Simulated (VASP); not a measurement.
Output of a VASP run:

File OSZICAR:
```
       N       E                     dE             d eps       ncg     rms          rms(c)
DAV:   1     0.122214027441E+03    0.12221E+03   -0.87023E+03   578   0.147E+03
DAV:   2     0.254604588570E+01   -0.11967E+03   -0.11715E+03   626   0.373E+02
DAV:   3    -0.816883889563E+01   -0.10715E+02   -0.10690E+02   710   0.996E+01
DAV:   4    -0.841001249078E+01   -0.24117E+00   -0.24113E+00   632   0.172E+01
DAV:   5    -0.841852983601E+01   -0.85173E-02   -0.85168E-02   762   0.298E+00    0.301E+00
DAV:   6    -0.822149185134E+01    0.19704E+00   -0.53188E-01   766   0.479E+00    0.180E+00
DAV:   7    -0.822041478983E+01    0.10771E-02   -0.85705E-02   622   0.151E+00    0.893E-01
DAV:   8    -0.822258561707E+01   -0.21708E-02   -0.84903E-03   620   0.990E-01    0.958E-02
DAV:   9    -0.822251519100E+01    0.70426E-04   -0.11574E-03   760   0.320E-01    0.577E-02
DAV:  10    -0.822259458182E+01   -0.79391E-04   -0.17494E-04   590   0.972E-02    0.155E-02
DAV:  11    -0.822260136427E+01   -0.67825E-05   -0.25601E-05   652   0.506E-02    0.281E-03
DAV:  12    -0.822260188328E+01   -0.51901E-06   -0.22202E-06   620   0.169E-02
   1 F= -.82226019E+01 E0= -.82226019E+01  d E =-.965523E-11
```

OUTCAR:
```
------------------------ aborting loop because EDIFF is reached ----------------------------------------
  FORCE on cell =-STRESS in cart. coord.  units (eV):
  Direction    XX          YY          ZZ          XY          YZ          ZX
  --------------------------------------------------------------------------------------
  Total       -0.0051756     -0.0051756     -0.0051756      0.0000000      0.0000000     -0.0000000
  in kB       -0.1492309     -0.1492309     -0.1492309      0.0000000      0.0000000     -0.0000000
  external PRESSURE =      -0.1492309 kB  Pullay stress =       0.0000000 kB
  volume of cell :       55.57
      direct lattice vectors                 reciprocal lattice vectors
     0.000000000  3.028727537  3.028727537    -0.165085830  0.165085830  0.165085830
     3.028727537  0.000000000  3.028727537     0.165085830 -0.165085830  0.165085830
     3.028727537  3.028727537  0.000000000     0.165085830  0.165085830 -0.165085830
 POSITION                                       TOTAL-FORCE (eV/Angst)
 -----------------------------------------------------------------------------------
      0.00000      0.00000      0.00000         0.000000     -0.000000     -0.000000
      3.02873      3.02873      3.02873        -0.000000      0.000000      0.000000
 -----------------------------------------------------------------------------------
    total drift:                               -0.000000      0.000000      0.000000
  FREE ENERGIE OF THE ION-ELECTRON SYSTEM (eV)
  ---------------------------------------------------
  free  energy   TOTEN  =        -8.2226018833 eV

  energy  without entropy=       -8.2226018833  energy(sigma->0) =       -8.22260188
```
(Selected blocks of OUTCAR.)

File POSCAR:
```
SnSe
1
   -0.0000000000     3.0287275372     3.0287275372
    3.0287275372    -0.0000000000     3.0287275372
    3.0287275372     3.0287275372     0.0000000000
Sn Se
1 1
Direct
  0.0000000000   0.0000000000   0.0000000000
  0.5000000000   0.5000000000   0.5000000000
```

**Question.** Reconstruct the remaining input files.

**Answer.** One answer among several that fit: the input of the run itself, PBE GGA, plane waves, VASP's PBE PAW potentials (set 64).

File KPOINTS:
```
Automatic mesh
0
Gamma
7 7 7
0 0 0
```

INCAR:
```
ALGO = Normal
EDIFF = 1E-6
ENCUT = 400
GGA = PE
ISMEAR = 0
LASPH = .TRUE.
LCHARG = .TRUE.
LMAXMIX = 4
LREAL = .FALSE.
LWAVE = .FALSE.
NELM = 100
PREC = Accurate
SIGMA = 0.05
SYSTEM = SnSe
```

POTCAR, in this order: Sn_d Se (PBE.64 set). Program: vasp_std.

The structure comes from a computed database's SnSe entry (Fm-3m); how it stands against other phases isn't given here. It was relaxed first.
